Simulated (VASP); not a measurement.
Calculation: LDA (Ceperley-Alder, Perdew-Zunger), VASP's LDA PAW potentials (set 64) (plane waves; VASP).

VASP input:

### INCAR
```
# general
SYSTEM  = ZrS2
PREC    = Accurate
ENCUT   = 520   # plane-wave cut-off (eV)
LREAL   = .FALSE.   # projection in real space or not
LASPH   = .TRUE.   # aspherical one-centre terms

# electronic loop
EDIFF   = 1E-7   # SCF stop (eV)
NELM    = 100   # most electronic steps
ALGO    = Normal   # blocked Davidson
LMAXMIX = 4

# smearing
ISMEAR  = 0
SIGMA   = 0.05

# ions
IBRION  = 2   # conjugate gradients
NSW     = 30   # most ionic steps
ISIF    = 4
EDIFFG  = -0.01

# output
LWAVE   = .FALSE.
LCHARG  = .FALSE.
```

### POSCAR
```
ZrS2
1
    1.7807895384    -3.0844179791     0.0000000000
    1.7807895384     3.0844179791     0.0000000000
    0.0000000000     0.0000000000     5.5860669597
Zr S
1 2
Direct
  0.0000000000   0.0000000000   0.0000000000
  0.3333330000   0.6666670000   0.2571723450
  0.6666670000   0.3333330000   0.7428276550
```

KPOINTS:
```
Regular mesh
0
gamma
 9 9 5
```

POTCAR, in this order: Zr_sv S (LDA.64 set). Program: vasp_std.

Output

File OSZICAR:
```
       N       E                     dE             d eps       ncg     rms          rms(c)
DAV:   1     0.169878403243E+03    0.16988E+03   -0.12368E+04  1600   0.140E+03
DAV:   2    -0.158024493983E+02   -0.18568E+03   -0.18361E+03  2136   0.319E+02
DAV:   3    -0.249974466450E+02   -0.91950E+01   -0.91823E+01  2744   0.669E+01
DAV:   4    -0.252230765757E+02   -0.22563E+00   -0.22560E+00  2344   0.872E+00
DAV:   5    -0.252267665144E+02   -0.36899E-02   -0.36899E-02  2544   0.970E-01    0.196E+01
DAV:   6    -0.234734209935E+02    0.17533E+01   -0.72818E+00  1872   0.156E+01    0.952E+00
DAV:   7    -0.233811711756E+02    0.92250E-01   -0.66889E-01  2400   0.484E+00    0.384E+00
DAV:   8    -0.233785854716E+02    0.25857E-02   -0.70431E-02  2256   0.174E+00    0.821E-01
DAV:   9    -0.233770190907E+02    0.15664E-02   -0.93590E-03  1992   0.722E-01    0.388E-01
DAV:  10    -0.233770712539E+02   -0.52163E-04   -0.15957E-03  2312   0.308E-01    0.187E-01
DAV:  11    -0.233770430189E+02    0.28235E-04   -0.95371E-05  2176   0.794E-02    0.503E-02
DAV:  12    -0.233770455406E+02   -0.25218E-05   -0.20941E-05  2112   0.336E-02    0.175E-02
DAV:  13    -0.233770448284E+02    0.71223E-06   -0.38956E-06  2008   0.112E-02    0.638E-03
DAV:  14    -0.233770448529E+02   -0.24516E-07   -0.15640E-07  1664   0.277E-03
   1 F= -.23377045E+02 E0= -.23377045E+02  d E =-.233770E+02
       N       E                     dE             d eps       ncg     rms          rms(c)
DAV:   1    -0.233853184747E+02   -0.82736E-02   -0.84019E-01  1600   0.466E+00    0.664E-01
DAV:   2    -0.233872656092E+02   -0.19471E-02   -0.33730E-02  1984   0.112E+00    0.311E-01
DAV:   3    -0.233871261590E+02    0.13945E-03   -0.67714E-04  2488   0.173E-01    0.190E-01
DAV:   4    -0.233870970029E+02    0.29156E-04   -0.42464E-04  1936   0.122E-01    0.231E-02
DAV:   5    -0.233870908534E+02    0.61495E-05   -0.49160E-05  2024   0.455E-02    0.204E-02
DAV:   6    -0.233870897474E+02    0.11060E-05   -0.10342E-05  2104   0.188E-02    0.971E-03
DAV:   7    -0.233870896622E+02    0.85214E-07   -0.11729E-06  2112   0.676E-03    0.378E-03
DAV:   8    -0.233870896615E+02    0.68644E-09   -0.36610E-08  1080   0.138E-03
   2 F= -.23387090E+02 E0= -.23387090E+02  d E =-.100448E-01
       N       E                     dE             d eps       ncg     rms          rms(c)
DAV:   1    -0.233882350510E+02   -0.11454E-02   -0.36987E-01  1600   0.309E+00    0.446E-01
DAV:   2    -0.233891177585E+02   -0.88271E-03   -0.15031E-02  1984   0.746E-01    0.203E-01
DAV:   3    -0.233890569173E+02    0.60841E-04   -0.29147E-04  2472   0.114E-01    0.124E-01
DAV:   4    -0.233890434059E+02    0.13511E-04   -0.19638E-04  1944   0.823E-02    0.156E-02
DAV:   5    -0.233890405810E+02    0.28250E-05   -0.22551E-05  1936   0.308E-02    0.134E-02
DAV:   6    -0.233890400313E+02    0.54969E-06   -0.52950E-06  2048   0.133E-02    0.653E-03
DAV:   7    -0.233890399965E+02    0.34744E-07   -0.57453E-07  2008   0.478E-03
   3 F= -.23389040E+02 E0= -.23389040E+02  d E =-.119951E-01
       N       E                     dE             d eps       ncg     rms          rms(c)
DAV:   1    -0.233924900588E+02   -0.34500E-02   -0.15469E-01  1600   0.316E+00    0.314E-01
DAV:   2    -0.233902320003E+02    0.22581E-02   -0.10731E-02  1952   0.684E-01    0.166E-01
DAV:   3    -0.233898958289E+02    0.33617E-03   -0.76533E-04  2160   0.196E-01    0.656E-02
DAV:   4    -0.233897977182E+02    0.98111E-04   -0.20523E-04  2120   0.105E-01    0.211E-02
DAV:   5    -0.233897931202E+02    0.45980E-05   -0.21586E-05  2032   0.309E-02    0.872E-03
DAV:   6    -0.233897927575E+02    0.36271E-06   -0.18633E-06  2024   0.854E-03    0.423E-03
DAV:   7    -0.233897927326E+02    0.24873E-07   -0.45731E-07  1856   0.398E-03
   4 F= -.23389793E+02 E0= -.23389793E+02  d E =-.752736E-03
       N       E                     dE             d eps       ncg     rms          rms(c)
DAV:   1    -0.233917662787E+02   -0.19735E-02   -0.10812E-01  1600   0.264E+00    0.261E-01
DAV:   2    -0.233901941365E+02    0.15721E-02   -0.74623E-03  1944   0.570E-01    0.139E-01
DAV:   3    -0.233899592981E+02    0.23484E-03   -0.53499E-04  2176   0.163E-01    0.550E-02
DAV:   4    -0.233898910625E+02    0.68236E-04   -0.14297E-04  2128   0.878E-02    0.175E-02
DAV:   5    -0.233898878483E+02    0.32143E-05   -0.15137E-05  2048   0.258E-02    0.727E-03
DAV:   6    -0.233898875940E+02    0.25427E-06   -0.13064E-06  2032   0.716E-03    0.353E-03
DAV:   7    -0.233898875781E+02    0.15866E-07   -0.31656E-07  1768   0.332E-03
   5 F= -.23389888E+02 E0= -.23389888E+02  d E =-.847582E-03
       N       E                     dE             d eps       ncg     rms          rms(c)
DAV:   1    -0.233900949114E+02   -0.20732E-03   -0.10537E-02  1600   0.824E-01    0.823E-02
DAV:   2    -0.233899418163E+02    0.15310E-03   -0.73291E-04  1960   0.179E-01    0.433E-02
DAV:   3    -0.233899189377E+02    0.22879E-04   -0.51853E-05  2176   0.511E-02    0.172E-02
DAV:   4    -0.233899122009E+02    0.67368E-05   -0.14306E-05  2104   0.278E-02    0.541E-03
DAV:   5    -0.233899118935E+02    0.30738E-06   -0.14813E-06  2048   0.806E-03    0.228E-03
DAV:   6    -0.233899118670E+02    0.26532E-07   -0.11444E-07  1136   0.225E-03
   6 F= -.23389912E+02 E0= -.23389912E+02  d E =-.871870E-03
```

OUTCAR:
```
------------------------ aborting loop because EDIFF is reached ----------------------------------------
  FORCE on cell =-STRESS in cart. coord.  units (eV):
  Direction    XX          YY          ZZ          XY          YZ          ZX
  --------------------------------------------------------------------------------------
  Total        0.4765167      0.4765167      0.4775362      0.0000000      0.0000000      0.0000000
  in kB       12.4413287     12.4413289     12.4679459      0.0000000      0.0000000      0.0000000
  external PRESSURE =      12.4502012 kB  Pullay stress =       0.0000000 kB
  volume of cell :       61.37
      direct lattice vectors                 reciprocal lattice vectors
     1.787511680 -3.096061073  0.000000000     0.279718452 -0.161495522 -0.000000000
     1.787511680  3.096061073  0.000000000     0.279718452  0.161495522  0.000000000
    -0.000000000 -0.000000000  5.544131868    -0.000000000 -0.000000000  0.180370890
 POSITION                                       TOTAL-FORCE (eV/Angst)
 -----------------------------------------------------------------------------------
      0.00000     -0.00000      0.00000         0.000000      0.000000      0.000000
      1.78751      1.03202      1.45809        -0.000000      0.000000      0.003390
      1.78751     -1.03202      4.08604         0.000000     -0.000000     -0.003390
 -----------------------------------------------------------------------------------
    total drift:                               -0.000000      0.000000      0.000000
  FREE ENERGIE OF THE ION-ELECTRON SYSTEM (eV)
  ---------------------------------------------------
  free  energy   TOTEN  =       -23.3899118670 eV

  energy  without entropy=      -23.3899118598  energy(sigma->0) =      -23.38991186

 reached required accuracy - stopping structural energy minimisation
```
(Selected blocks of OUTCAR.)

File CONTCAR:
```
ZrS2
   1.00000000000000
     1.7875116804372495   -3.0960610731649107    0.0000000000000000
     1.7875116804372495    3.0960610731649107    0.0000000000000000
    -0.0000000000000000   -0.0000000000000000    5.5441318678230376
  Zr              S
     1     2
Direct
     0.0000000000000000    0.0000000000000000    0.0000000000000000
     0.3333330000000032    0.6666669999999968    0.2629976593565665
     0.6666669999999968    0.3333330000000032    0.7370023406434335
```

File OUTCAR:
```
 val. band max:        6.0170465584   @ k =   0.0000   0.0000   0.0000

 cond. band min:       6.3448591476   @ k =   0.0000   0.4444   0.4000


 Fermi energy:         6.1743868108

 k-point     1 :       0.0000    0.0000    0.0000
  band No.  band energies     occupation
      1     -42.8205      2.00000
      2     -21.0961      2.00000
      3     -20.9013      2.00000
      4     -20.9013      2.00000
      5      -7.3926      2.00000
      6      -5.4691      2.00000
      7       0.6444      2.00000
      8       2.7926      2.00000
      9       2.7926      2.00000
     10       5.6841      2.00000
     11       5.6841      2.00000
     12       6.0170      1.99999
     13       7.2075      0.00000
     14       7.2076      0.00000
     15       7.8451      0.00000
     16      10.4671      0.00000

 k-point     2 :       0.1111    0.0000    0.0000
  band No.  band energies     occupation
      1     -42.8171      2.00000
      2     -21.0866      2.00000
      3     -20.9444      2.00000
      4     -20.9104      2.00000
      5      -7.2464      2.00000
      6      -5.5158      2.00000
      7       0.8403      2.00000
      8       2.6789      2.00000
      9       2.8769      2.00000
     10       4.7930      2.00000
     11       5.2821      2.00000
     12       5.8998      2.00000
     13       7.2690      0.00000
     14       7.6400      0.00000
     15       8.0067      0.00000
     16      10.2541      0.00000

 k-point     3 :       0.2222    0.0000    0.0000
  band No.  band energies     occupation
      1     -42.8087      2.00000
      2     -21.0653      2.00000
      3     -21.0490      2.00000
      4     -20.9334      2.00000
      5      -6.8570      2.00000
      6      -5.6298      2.00000
      7       1.3652      2.00000
      8       2.5073      2.00000
      9       3.0583      2.00000
     10       3.3301      2.00000
     11       4.7129      2.00000
     12       5.3206      2.00000
     13       7.0187      0.00000
...
```

The compound is ZrS2 in the 1T layered structure. This cell is one point of a volume scan, at 0.97 of the reference volume. Symmetry was kept, so distortions that lower it aren't found.
